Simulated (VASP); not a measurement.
# FeP (Fm-3m) in VASP: notebook

The runs below take FeP through single point, with PBE.

Program: VASP 6.6.1. These are calculated values, not measurements. Logs are shortened: lines on timing, memory, paths and dates and some standing lists are left out, and cuts for length are marked.

## 1. The cell of the first run

It takes space group Fm-3m (No. 225, cubic). Conventional cell: a = 4.921 Å, b = 4.921 Å, c = 4.921 Å, α = 90.00°, β = 90.00°, γ = 90.00°. Within 3.2 Å of Fe (site symmetry m-3m) lie 6 P at 2.46 Å. P (site symmetry m-3m) has 6 Fe at 2.46 Å within 3.2 Å.

## 2. Single point, PBE, collinear spin, antiferromagnetic start

Contents of INCAR:

```
SYSTEM = FeP
  PREC = Accurate
  ENCUT = 600
  EDIFF = 1E-6
  ISMEAR = -1
  SIGMA = 0.1
  LREAL = .FALSE.
  LASPH = .TRUE.
  NELM = 200
  ALGO = Normal
  ISIF = 2
  LWAVE = .FALSE.
  LCHARG = .FALSE.
  ISPIN = 2
  MAGMOM = 4 -4 0 0
  LORBIT = 11
  LMAXMIX = 4
  GGA = PE
  NBANDS = 25
  GGA_COMPAT = .FALSE.
```

Contents of KPOINTS:

```
regular mesh
0
G
  7 7 5
  0 0 0
```

Contents of POSCAR:

```
FeP
1.0
    2.4605190300      2.4605190300      0.0000000000
   -2.4605190300      2.4605190300      0.0000000000
    0.0000000000      0.0000000000      4.9210380500
Fe P
2 2
Direct
    0.0000000000      0.0000000000      0.0000000000
    0.5000000000      0.5000000000      0.5000000000
    0.0000000000      0.0000000000      0.5000000000
    0.5000000000      0.5000000000      0.0000000000
```

Potentials or basis: VASP PAW PBE potentials, release 64 (Fe, P).

Launch:

```sh
cat potpaw_PBE.64/Fe/POTCAR potpaw_PBE.64/P/POTCAR > POTCAR
mpirun -np 1 vasp_std > vasp.out
```

OUTCAR:

```text
SYSTEM = FeP
   PREC = Accurate
   ENCUT = 600
   EDIFF = 1E-6
   ISMEAR = -1
   LREAL = .FALSE.
   LASPH = .TRUE.
   NELM = 200
   ISIF = 2
   ISPIN = 2
   LORBIT = 11
   GGA = PE

 ion  position               nearest neighbor table
   1  0.000  0.000  0.000-   3 2.46   3 2.46   4 2.46   4 2.46   4 2.46   4 2.46
   2  0.500  0.500  0.500-   4 2.46   4 2.46   3 2.46   3 2.46   3 2.46   3 2.46
   3  0.000  0.000  0.500-   1 2.46   1 2.46   2 2.46   2 2.46   2 2.46   2 2.46
   4  0.500  0.500  0.000-   2 2.46   2 2.46   1 2.46   1 2.46   1 2.46   1 2.46

  LATTYP: Found a simple tetragonal cell.
 ALAT       =     3.4796993827
 C/A-ratio  =     1.4142135595

  Lattice vectors:

 A1 = (   2.4605190300,   2.4605190300,   0.0000000000)
 A2 = (  -2.4605190300,   2.4605190300,   0.0000000000)
 A3 = (   0.0000000000,   0.0000000000,   4.9210380500)

Analysis of symmetry for initial positions (statically):
=====================================================================
 Subroutine PRICEL returns following result:

  LATTYP: Found a face centered cubic cell.
 ALAT       =     4.9210380550
[... 12 lines left out ...]
 Subroutine GETGRP returns: Found 16 space group operations
 (whereof 16 operations were pure point group operations)
 out of a pool of 16 trial point group operations.

The static configuration has the point symmetry D_4h.

Analysis of symmetry for dynamics (positions and initial velocities):
=====================================================================
 Subroutine PRICEL returns following result:

  LATTYP: Found a face centered cubic cell.
 ALAT       =     4.9210380550
[... 12 lines left out ...]
 Subroutine GETGRP returns: Found 16 space group operations
 (whereof 16 operations were pure point group operations)
 out of a pool of 16 trial point group operations.

The dynamic configuration has the point symmetry D_4h.

Analysis of structural, dynamic, and magnetic symmetry:
=====================================================================
 Subroutine PRICEL returns following result:

  LATTYP: Found a face centered cubic cell.
 ALAT       =     4.9210380550
[... 12 lines left out ...]
 Subroutine GETGRP returns: Found 16 space group operations
 (whereof 16 operations were pure point group operations)
 out of a pool of 16 trial point group operations.

The overall configuration has the point symmetry D_4h.

 Subroutine INISYM returns: Found 16 space group operations
 (whereof 16 operations are pure point group operations),
 and found     2 'primitive' translations

----------------------------------------------------------------------------------------

                                     Primitive cell

  volume of cell :      29.7927

  direct lattice vectors                    reciprocal lattice vectors
     0.000000000 -2.460519030 -2.460519025    -0.203209158 -0.203209158 -0.203209158
     2.460519030  0.000000000 -2.460519025     0.203209158  0.203209158 -0.203209158
     2.460519030 -2.460519030  0.000000000     0.203209158 -0.203209158  0.203209158

  length of vectors
     3.479699379  3.479699379  3.479699383     0.351968586  0.351968586  0.351968586

  position of ions in fractional coordinates (direct lattice)
     0.000000000  0.000000000  0.000000000
     0.500000000  0.500000000  0.500000000

  ion indices of the primitive-cell ions
   primitive index   ion index
                 1           1
                 2           3

----------------------------------------------------------------------------------------

 KPOINTS: regular mesh

Automatic generation of k-mesh.
 Grid dimensions read from file:
 generate k-points for:    7    7    5

 Generating k-lattice:

  Cartesian coordinates                     Fractional coordinates (reciprocal lattice)
     0.029029880  0.029029880  0.000000000     0.142857143  0.000000000  0.000000000
    -0.029029880  0.029029880  0.000000000     0.000000000  0.142857143  0.000000000
     0.000000000  0.000000000  0.040641832     0.000000000  0.000000000  0.200000000

  Length of vectors
     0.041054450  0.041054450  0.040641832

  Shift w.r.t. Gamma in fractional coordinates (k-lattice)
     0.000000000  0.000000000  0.000000000

 Subroutine IBZKPT returns following result:
 ===========================================

 Found     30 irreducible k-points:

 Following reciprocal coordinates:
            Coordinates               Weight
  0.000000  0.000000  0.000000      1.000000
  0.142857  0.000000  0.000000      4.000000
  0.285714  0.000000  0.000000      4.000000
  0.428571  0.000000  0.000000      4.000000
  0.142857  0.142857  0.000000      4.000000
  0.285714  0.142857  0.000000      8.000000
[... 16 lines left out ...]
  0.285714  0.000000  0.400000      8.000000
  0.428571  0.000000  0.400000      8.000000
 [... further k-points ...]
   k-points           NKPTS =     30   k-points in BZ     NKDIM =     30   number of bands    NBANDS=     25
   number of dos      NEDOS =    301   number of ions     NIONS =      4
   total plane-waves  NPLWV =  31360
   dimension x,y,z NGX =    28 NGY =   28 NGZ =   40
   dimension x,y,z NGXF=    56 NGYF=   56 NGZF=   80
   ions per type =               2   2
   NGX,Y,Z   is equivalent  to a cutoff of  13.38, 13.38, 13.51 a.u.
   NGXF,Y,Z  is equivalent  to a cutoff of  26.75, 26.75, 27.03 a.u.
 SYSTEM =  FeP
   PREC   = accura    normal or accurate (medium, high low for compatibility)
   ISTART =      0    job   : 0-new  1-cont  2-samecut
   ICHARG =      2    charge: 1-file 2-atom 10-const
   ISPIN  =      2    spin polarized calculation?
   LNONCOLLINEAR =      F non collinear calculations
   LSORBIT =      F    spin-orbit coupling
   LASPH  =      T    aspherical Exc in radial PAW
   ENCUT  =  600.0 eV  44.10 Ry    6.64 a.u.   6.95  6.95  9.83*2*pi/ulx,y,z
   NELM   =    200;   NELMIN=  2; NELMDL= -5     # of ELM steps
   EDIFF  = 0.1E-05   stopping-criterion for ELM
   LREAL  =      F    real-space projection
   EDIFFG = 0.1E-04   stopping-criterion for IOM
   NSW    =      0    number of steps for IOM
   IBRION =     -1    ionic relax: 0-MD 1-quasi-New 2-CG
   NFREE  =      0    steps in history (QN), initial steepest desc. (CG)
   ISIF   =      2    stress and relaxation
   ISYM   =      2    0-nonsym 1-usesym 2-fastsym
   POTIM  = 0.5000    time-step for ionic-motion
   TEBEG  =    0.0;   TEEND  =   0.0 temperature during run
   PSTRESS=    0.0 pullay stress
   NELECT =      26.0000    total number of electrons
   NUPDOWN=      -1.0000    fix difference up-down
   EMIN   =  10.00;   EMAX   =-10.00  energy-range for DOS
   EFERMI =   0.00;   METHOD = LEGACY
   ISMEAR =    -1;   SIGMA  =   0.10  broadening in eV -4-tet -1-fermi 0-gaus
   EFERMI_NEDOS =   21; number of points for ismear=-14 and -15
   IALGO  =     38    algorithm
   IMIX   =      4    mixing-type and parameters
     AMIX     =   0.40;   BMIX     =  1.00
     AMIX_MAG =   1.60;   BMIX_MAG =  1.00
  volume/ion in A,a.u.               =      14.90       100.53
  Fermi-wavevector in a.u.,A,eV,Ry     =   1.241707  2.346486 20.977965  1.541837
  Thomas-Fermi vector in A             =   2.376093
   LORBIT       =     11    0 simple, 1 ext, 2 COOP (PROOUT), +10 PAW based schemes
   GGA     = PE    functional components
   LHFCALC =     F    Hartree Fock is set to
   AEXX    =    0.0000 exact exchange contribution
   IVDW    =     0    specifies the selected vdW correction
   LEPSILON=     F    determine dielectric tensor
   LRPA    =     F    only Hartree local field effects (RPA)
 spin polarized calculation
  energy-cutoff  :      600.00
  volume of cell :       59.59
 maximum number of plane-waves:      2007
 NGX is ok and might be reduce to    28
   NGX = 13   NGY = 13   NGZ = 19

 number of electron      26.0000018 magnetization      -0.0000000

 number of electron      26.0000018 magnetization       0.0000000

 Free energy of the ion-electron system (eV)
  ---------------------------------------------------
  ext. energy  EPLUGINS =         0.00000000
  ---------------------------------------------------
  free energy    TOTEN  =       -27.03413740 eV

  energy without entropy =      -26.88894977  energy(sigma->0) =      -26.96154358

 E-fermi :   6.5422     XC(G=0): -11.3773

 val. band max:        6.5391248336   @ k =   0.2857   0.0000   0.4000
 cond. band min:       6.5740953614   @ k =   0.4286   0.2857   0.4000
 fundamental gap:      0.0349705278
 Fermi energy:         6.5421954821

 spin component 1

 k-point     1 :       0.0000    0.0000    0.0000
  band No.  band energies     occupation
      1      -6.4881      1.00000
      2      -3.6350      1.00000
      3       1.2039      1.00000
      4       2.9931      1.00000
      5       3.8045      1.00000
      6       4.0141      1.00000
[... 661 lines left out ...]
     24      13.4559      0.00000
     25      19.0144      0.00000

 [... further k-points ...]

 spin component 2

 k-point     1 :       0.0000    0.0000    0.0000
  band No.  band energies     occupation
      1      -6.4881      1.00000
      2      -3.6350      1.00000
      3       1.2039      1.00000
      4       2.9931      1.00000
      5       3.8045      1.00000
      6       4.0141      1.00000
[... 661 lines left out ...]
     24      13.4559      0.00000
     25      19.0141      0.00000

 [... further k-points ...]

------------------------ aborting loop because EDIFF is reached ----------------------------------------

  FORCE on cell =-STRESS in cart. coord.  units (eV):
  Direction    XX          YY          ZZ          XY          YZ          ZX
  --------------------------------------------------------------------------------------
  -------------------------------------------------------------------------------------
  Total       -4.1226733     -4.1226733     -4.5119599      0.0000000      0.0000000      0.0000000
  in kB     -110.8534803   -110.8534803   -121.3209032      0.0000000      0.0000000      0.0000000
  external PRESSURE =    -114.3426212 kB  Pullay stress =       0.0000000 kB

 VOLUME and BASIS-vectors are now :
 -----------------------------------------------------------------------------
  energy-cutoff  :      600.00
  volume of cell :       59.59
      direct lattice vectors                 reciprocal lattice vectors
     2.460519030  2.460519030  0.000000000     0.203209158  0.203209158  0.000000000
    -2.460519030  2.460519030  0.000000000    -0.203209158  0.203209158  0.000000000
     0.000000000  0.000000000  4.921038050     0.000000000  0.000000000  0.203209158

 POSITION                                       TOTAL-FORCE (eV/Angst)
 -----------------------------------------------------------------------------------
      0.00000      0.00000      0.00000         0.000000     -0.000000      0.000000
      0.00000      2.46052      2.46052        -0.000000      0.000000     -0.000000
      0.00000      0.00000      2.46052        -0.000000      0.000000      0.000000
      0.00000      2.46052      0.00000        -0.000000      0.000000      0.000000
 -----------------------------------------------------------------------------------
    total drift:                               -0.000000      0.000000      0.000000

  FREE ENERGIE OF THE ION-ELECTRON SYSTEM (eV)
  ---------------------------------------------------
  free  energy   TOTEN  =       -27.0341373951 eV

  energy  without entropy=      -26.8889497662  energy(sigma->0) =      -26.96154358

 total charge

# of ion       s       p       d       tot
------------------------------------------
    1        0.381   0.388   6.229   6.998
    2        0.381   0.388   6.229   6.998
    3        1.045   1.399   0.000   2.443
    4        1.045   1.399   0.000   2.443
--------------------------------------------------
tot          2.852   3.573  12.459  18.883

 magnetization (x)

# of ion       s       p       d       tot
------------------------------------------
    1        0.033   0.005   2.426   2.464
    2       -0.033  -0.005  -2.426  -2.464
    3       -0.006  -0.028   0.000  -0.034
    4        0.006   0.028   0.000   0.034
--------------------------------------------------
tot          0.000   0.000   0.000   0.000
```

Run time: 2 min. Hardware: 1 thread of Intel Xeon 8481C, shared host; peak memory 0.24 GiB.

What came out:

- Free energy: -27.0341 eV
- Pressure: -11.4 GPa
- Band gap on the k mesh: zero (filled and empty bands overlap)
- Net moment: 0.00 μB per cell
- Site moments: Fe +2.46, -2.46; P -0.03, +0.03 μB
- Valence electrons inside the program's atomic spheres: Fe 7.00; P 2.44

Levels at points of the mesh, in eV from the Fermi level:
Spin up:
```tsv
k point	band 11	band 12	band 13	band 14	band 15	band 16
(0.00, 0.00, 0.00)	-1.22	-0.68	-0.16	-0.16	0.34	0.87
```
Spin down:
| k point | band 9 | band 10 | band 11 | band 12 | band 13 | band 14 | band 15 | band 16 | band 17 | band 18 |
| --- | --- | --- | --- | --- | --- | --- | --- | --- | --- | --- |
| (0.00, 0.00, 0.00) | -1.79 | -1.79 | -1.22 | -0.68 | -0.16 | -0.16 | 0.34 | 0.87 | 0.87 | 0.92 |

Caveat: the cell stands under tension; the antiferromagnetic order is the one typed at the start, and another may lie lower.

## 3. Single point, PBE, collinear spin, ferromagnetic start

Contents of INCAR:

```
PREC     = Accurate       # precision mode
ENCUT    = 600            # plane-wave cutoff, eV
EDIFF    = 1E-6           # SCF threshold, eV
ISMEAR   = -1             # smearing method
SIGMA    = 0.1            # smearing width, eV
LREAL    = False          # projectors in reciprocal space
LASPH    = True           # aspherical terms in the spheres
NELM     = 200            # most SCF steps
ALGO     = Normal         # electronic algorithm
ISIF     = 2              # what is computed and relaxed
LWAVE    = False          # write WAVECAR
LCHARG   = False          # write CHGCAR
ISPIN    = 2              # spin polarisation
MAGMOM   = 4 4 0 0        # initial moments
LORBIT   = 11             # projections on sites
LMAXMIX  = 4              # l up to which the mixer works
GGA      = PE             # functional
NBANDS   = 25             # bands
GGA_COMPAT= False
```

Contents of KPOINTS:

```
Automatic mesh
0
Gamma
  7 7 5
```

POSCAR is that of step 2.

Potentials or basis: VASP PAW PBE potentials, release 64 (Fe, P).

Launch:

```sh
cat potpaw_PBE.64/Fe/POTCAR potpaw_PBE.64/P/POTCAR > POTCAR
mpirun -np 1 vasp_std > vasp.out
```

Wall time 2 min (1 thread of Intel Xeon 8481C, shared host); peak memory 0.24 GiB.

The run converged. Its results:

- Free energy: -26.9846 eV
- Pressure: -11.3 GPa
- Net moment: 5.00 μB per cell
- Site moments: Fe +2.48; P -0.02 μB
- Valence electrons inside the program's atomic spheres: Fe 7.00; P 2.44

Stress tensor (GPa, compression positive):
```
-11.37   0.00   0.00
  0.00 -11.37   0.00
  0.00   0.00 -11.04
```

Levels at points of the mesh, in eV from the Fermi level:
Spin up:
| k point | band 14 | band 15 | band 16 | band 17 | band 18 | band 19 |
| --- | --- | --- | --- | --- | --- | --- |
| (0.00, 0.00, 0.00) | -1.79 | -1.15 | 0.90 | 0.90 | 0.91 | 2.25 |
Spin down:
| k point | band 7 | band 8 | band 9 | band 10 | band 11 | band 12 | band 13 | band 14 | band 15 | band 16 |
| --- | --- | --- | --- | --- | --- | --- | --- | --- | --- | --- |
| (0.00, 0.00, 0.00) | -0.91 | -0.90 | -0.78 | -0.78 | -0.78 | -0.48 | 0.43 | 0.43 | 0.71 | 0.91 |

Caveat: the cell stands under tension; the run started ferromagnetic, and an antiferromagnetic order may lie lower in energy.

The gap in the log of VASP goes by the Fermi energy; the results here count the filled bands.